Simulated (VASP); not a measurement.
A convergence study with VASP on Tc (hcp): a few settings are varied, all else stays as given below, so the limit is that of these other settings. The cell's lengths are 1 % over those of the tabulated start and one atom is moved, so it is off equilibrium.

```
Tc
1.0
    1.38370    -2.39664     0.00000
    1.38370     2.39664     0.00000
    0.00000     0.00000     4.43390
Tc
2
Direct
  0.33333   0.66667   0.25000
  0.68856   0.35523   0.75000
```

Computed with PBE GGA, VASP's PBE PAW potentials (set 64) (plane waves; VASP 6.6.1). The last row used: 550 eV cut-off, 13×13×7 Γ-centred mesh, first-order Methfessel-Paxton smearing of 0.10 eV, potentials Tc_pv.

```tsv
setting	E (eV/atom)	pressure (GPa)	largest force (eV/Å)	electronic steps
ALGO = Normal, EDIFF = 1E-2	-10.3411	-5.48	0.126	8
ALGO = Normal, EDIFF = 1E-3	-10.3411	-6.33	0.123	9
ALGO = Normal, EDIFF = 1E-4	-10.3411	-6.21	0.125	9
ALGO = Normal, EDIFF = 1E-5	-10.3411	-5.70	0.125	10
ALGO = Normal, EDIFF = 1E-6	-10.3411	-5.54	0.126	11
ALGO = Normal, EDIFF = 1E-7	-10.3411	-5.51	0.126	13
ALGO = Normal, EDIFF = 1E-8	-10.3411	-5.52	0.126	15
ALGO = Normal, EDIFF = 1E-9	-10.3411	-5.52	0.126	17
ALGO = Fast, EDIFF = 1E-2	-10.3411	-3.91	0.124	9
ALGO = Fast, EDIFF = 1E-3	-10.3411	-5.98	0.125	10
ALGO = Fast, EDIFF = 1E-4	-10.3411	-5.57	0.125	11
ALGO = Fast, EDIFF = 1E-5	-10.3411	-5.43	0.126	12
ALGO = Fast, EDIFF = 1E-6	-10.3411	-5.49	0.126	14
ALGO = Fast, EDIFF = 1E-7	-10.3411	-5.53	0.126	15
ALGO = Fast, EDIFF = 1E-8	-10.3411	-5.52	0.126	18
ALGO = Fast, EDIFF = 1E-9	-10.3411	-5.52	0.126	22
ALGO = All, EDIFF = 1E-2	-10.3405	-5.49	0.125	11
ALGO = All, EDIFF = 1E-3	-10.3409	-5.33	0.126	12
ALGO = All, EDIFF = 1E-4	-10.3411	-5.36	0.126	14
ALGO = All, EDIFF = 1E-5	-10.3411	-5.48	0.125	17
ALGO = All, EDIFF = 1E-6	-10.3411	-5.53	0.126	19
ALGO = All, EDIFF = 1E-7	-10.3411	-5.51	0.126	22
ALGO = All, EDIFF = 1E-8	-10.3411	-5.52	0.126	23
ALGO = All, EDIFF = 1E-9	-10.3411	-5.52	0.126	24
```

Left out are rungs that failed or repeat a setting and relaxations that didn't move; long series are thinned to 24 rows.

The compound is Tc in the hcp structure. The cell was not relaxed at this level, it is distorted from the ideal structure.
